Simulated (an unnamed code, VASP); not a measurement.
# CdF2: VASP beside the unnamed code

One calculation is typed for both programs; each brings its own data sets. How far apart do they land? The cell is taken from a series of runs on this material, whose earlier steps may have relaxed, scaled, displaced or heated it; both programs get it as it stands.

Calculated with the unnamed code; plane waves, with VASP 6.6.1 beside it; PBE.

## 1. Starting point

The cell holds 3 atoms: 1 Cd and 2 F. Cell: a = 3.554 Å, b = 3.688 Å, c = 27.600 Å, α = 90.0°, β = 90.0°, γ = 118.8°. Vacuum lies along c.

## 2. The unnamed code: zone-centre phonons, PBE, pair 1

The unnamed code runs on its PAW soft_1 files.

Second derivatives magnify differences that forces hide, and they need a tight electronic threshold.

The input, input.yaml:

```yaml
crystal:
  lattice:
    - [3.5537328323, 0.0, 0.0]
    - [-1.7768664162, 3.2315040566, 0.0]
    - [0.0, 0.0, 27.6]
  atoms:
    - { symbol: Cd, position: [0.0, 0.0, 0.3623188406] }
    - { symbol: F, position: [0.3339190031, 0.6678380061, 0.3964019274] }
    - { symbol: F, position: [0.6660809969, 0.3321619939, 0.3282357538] }
  periodic: [true, true, false]
kpoints:
  mp_grid: { grid: [9, 9, 1] }
hamiltonian:
  xc: pbe
  pseudopotentials: { kind: paw, paw: { folder: soft_1 } }
scf:
  occupations: { method: fixed }
output:
  eigenvalues: true
phonons:
  method: dfpt
```

Run with:

```
$ dft run input.yaml --threads 4 --pin off --max-ram 16384MiB --backend cpu --events-out ev --progress --plain --runs-dir out
```

Numbers of over 12 decimals in the logs are rounded to 6 here.

Log:

```text
Warning: crystal.symmetry: narrowed to the stabiliser of the run's FFT grids — unitary ops 4 → 2. A phonons.method: dfpt run fills in the rows of the dynamical matrix that it does not solve by its symmetry operations, which is exact only for operations that map its FFT grids onto themselves: filled in by any other, the frequencies could depend on the order in which like atoms are typed, or, by more than the grids' own error, on where the crystal sits among the grids' points. Excluded: 2 operations. The run can therefore solve more perturbations, solve them on more k-points, or both, and cost more. [rest of the remark cut]
Engine: dft, aarch64-unknown-linux-gnu
Pseudopotentials: kind: paw
Pseudopotential: Cd, paw, valence charge 20, recommended cutoff 420 eV (normal), soft_1/Cd.paw
Pseudopotential: F, paw, valence charge 7, recommended cutoff 420 eV (normal), soft_1/F.paw
Functional definition: PBE
  parameter kappa = 0.804
  parameter beta = 0.066725
  exchange = pbe_x(kappa = kappa, mu = beta*pi^2/3)
  correlation = pbe_c(beta = beta)
Crystal: 3 atoms, lattice volume = 316.956 Å³
Basis set: ecut = 420 eV, 6155 PW (Γ), exchange–correlation on 60×60×384 points (8 copies of the dense FFT grid, shifted against one another)
Bands: 21, of which v1, the nominal top of the filled ones, is band 17 counted from 1 (16 counted from 0)
Symmetry: 4 space group operations
k-points: 25 of 81 (irreducible under 2 space group operations, time reversal used)
Non-local potential: Cd, projectors of the file, l = 0: 3, l = 1: 2, l = 2: 2, l = 3: 1
Non-local potential: F, projectors of the file, l = 0: 2, l = 1: 2, l = 2: 1
PAW form: soft (Blöchl's): semilocal exchange-correlation on the pseudo side does not see the compensation charge
PAW one-centre angular grid: Cd, 590 points (default); XC on 64 Gauss nodes
PAW one-centre angular grid: F, 110 points (default); XC on 64 Gauss nodes
Initial density: superposition of atomic densities (neutral atoms: chi_scale 0, normalization atom)
Initial wavefunctions: pseudopotential atomic-orbital guess
Functional: x = pbe(κ = 0.804, μ = 0.219515), c = pbe(β = 0.066725)
SCF iter   1: F=—  HF=-9873.955540 eV  |F-HF|=—  |Δ(HF+E_count)|=         —  Δρ=4.47e-2  dr2=6.38e0  ethr=3.10e-3  ⟨swp⟩=6.2  Hψ=2411  notcnv=0  defer=36
preconditioner: auto → none  [insulator: Δε(μ)=4.730 eV  Ē_g=14.965 eV  n_scr=16 (ndim 8)  ℏωp=10.6 eV  f_vac=0.828  ε∞_Penn≈1.5]
SCF iter   2: F=—  HF=-9872.585929 eV  |F-HF|=—  |Δ(HF+E_count)|=    1.37e0  Δρ=3.72e-2  dr2=2.14e0  ethr=3.10e-3  ⟨swp⟩=4.2  Hψ=1399  notcnv=0  defer=50
SCF iter   3: F=—  HF=-9872.023309 eV  |F-HF|=—  |Δ(HF+E_count)|=   5.63e-1  Δρ=6.73e-3  dr2=1.08e-1  ethr=3.10e-3  ⟨swp⟩=3.0  Hψ=1277  notcnv=0  defer=46
SCF iter   4: F=—  HF=-9872.002005 eV  |F-HF|=—  |Δ(HF+E_count)|=   2.13e-2  Δρ=1.68e-3  dr2=6.76e-3  ethr=3.18e-4  ⟨swp⟩=4.0  Hψ=1292  notcnv=0  defer=49
SCF iter   5: F=—  HF=-9872.000339 eV  |F-HF|=—  |Δ(HF+E_count)|=   1.67e-3  Δρ=2.52e-4  dr2=1.06e-4  ethr=1.99e-5  ⟨swp⟩=3.0  Hψ=1054  notcnv=0  defer=49
SCF iter   6: F=—  HF=-9872.000357 eV  |F-HF|=—  |Δ(HF+E_count)|=   1.76e-5  Δρ=1.31e-4  dr2=4.24e-5  ethr=3.11e-7  ⟨swp⟩=3.2  Hψ=1229  notcnv=0  defer=50
SCF iter   7: F=—  HF=-9872.000348 eV  |F-HF|=—  |Δ(HF+E_count)|=   8.77e-6  Δρ=4.54e-5  dr2=5.44e-6  ethr=1.25e-7  ⟨swp⟩=2.8  Hψ=935  notcnv=0  defer=50
SCF iter   8: F=—  HF=-9872.000352 eV  |F-HF|=—  |Δ(HF+E_count)|=   4.53e-6  Δρ=6.74e-6  dr2=9.04e-8  ethr=1.60e-8  ⟨swp⟩=2.4  Hψ=977  notcnv=0  defer=46
SCF iter   9: F=—  HF=-9872.000346 eV  |F-HF|=—  |Δ(HF+E_count)|=   5.95e-6  Δρ=5.41e-7  dr2=6.27e-10  ethr=2.66e-10  ⟨swp⟩=3.0  Hψ=1106  notcnv=0  defer=46
SCF iter  10: F=-9872.000346 eV  HF=-9872.000346 eV  |F-HF|=1.27e-11  |Δ(HF+E_count)|=  4.31e-10  Δρ=2.14e-7  dr2=8.78e-11  ethr=1.00e-12  ⟨swp⟩=19.4  Hψ=4973  notcnv=0
SCF 1 converged in 10 iterations: F = -9872.000346 eV  dr2 = 8.78e-11
  greatest PAW one-centre occupation: 1.000 electrons in one spin orbital (limit 2), on the Cd atom at site 0 (counted from 0), in its partial waves of l = 1
DFPT response loops at Γ: preconditioner auto → none (the input reference at scf.mixing.eps_inf says where Resta's filter doesn't serve); β = 0.50; Broyden in place of MSR1
SCF converged after 10 iterations
Free energy (F): -9872.000346 eV
Harris-Foulkes:  -9872.000346 eV  (|F-HF|=1.27e-11)
Internal energy: -9872.000346 eV  (E = F + TS)
E sigma→0 (E₀):  -9872.000346 eV
Fermi energy:    -8.565378 eV
--- Per-component energies (eV) ---
  E_band       = -988.985613
  E_kinetic    = 833.039442
  E_local      = -59442.869329  (includes V_loc(G=0)·N_el)
  E_nonlocal   = 297.730590
  E_hartree    = 29210.562468
  E_xc         = -308.671798
  E_vxc        = -390.950836  (∫ρ·V_xc dr)
  E_paw        = -4511.672329  (= ΣΔE_a)
  E_vpaw       = -707.061165  (= ΣTr[D̂ρ^β])
  E_aug_tail   = 0.001785  (compensation charges beyond the density's cutoff)
  E_ewald      = 24049.878826
  E_smearing   = -0.000000  (= −TS)
  E_closure    = -0.000000  (closes the sum)
  Σ components = -9872.000346   (vs F -9872.000346, Δ=0.00e0)
--- Band table (eV; the first three rows and the last of 25) ---
  k-point 0: bands = [... 13 lower, -9.6954, -9.3351, -8.7495, -8.6269, -4.8698, -1.5009 (-1.5009°), -0.0789, 0.2196]
  k-point 1: bands = [... 13 lower, -9.6931, -9.2864, -8.8773, -8.6314, -4.5578, -1.3002 (-1.3002°), 0.0869, 0.4020]
  k-point 2: bands = [... 13 lower, -9.8600, -9.2100, -9.1101, -8.6241, -3.7516, -0.7487 (-0.7487°), 0.5732, 0.9420]
  k-point 24: bands = [... 13 lower, -10.1863, -9.4124, -8.9225, -8.8727, -2.0391, 0.6695 (0.6695°), 1.5832, 2.4516]
  ° read free of the cell's end (the report's vacuum.weakly_bound_levels)
--- Phonons (Γ-DFPT): 9 representative perturbations + reference, on 25 of 81 k-points (Σ response iterations 36) ---
  ASR residual: 3.148e-4 → 0.000e0 eV/Å²; symmetrization residual: 9.294e-6 eV/Å²
  The last average, over the group as it would stand without the narrowing to the FFT grids, took up to 4.546e-6 eV/Å² of the zone centre's force constants
  ASR residual per site (eV/Å²): 2.19e-5 3.15e-4 3.14e-4
  Γ frequencies (cm⁻¹): 0.00 0.00 0.00 207.96 216.46 231.07 252.40 274.36 291.95
  non-analytic LO–TO correction: not included (Born effective charges unavailable; polar crystals: no LO–TO splitting at Γ)
```

Run time: 34 s. Hardware: 4 threads of Arm Neoverse V2, shared host; peak memory 1 GiB.

In the SCF lines HF is the Harris–Foulkes energy and dr2 the Hartree energy of the density residual, in eV; the loop may stop once dr2 is under the threshold and the program's other checks hold. Hψ counts applications of the Hamiltonian.

(Continued in part 2 of 3.)

[Lines on the potential files, build, host, timing and source positions are cut from VASP's logs without a mark.]

[Logs are printed without paths, hosts, clocks, repeated set-up lines and the standing remarks that a program may print on its own settings, such as how far it seeks lower states.]

[Hosts, paths, dates, database ids (printed as entryN), source tags and the programs' standing remarks are cut or masked in the printed files.]

[VASP runs that did not converge can be left out without a line of their own.]
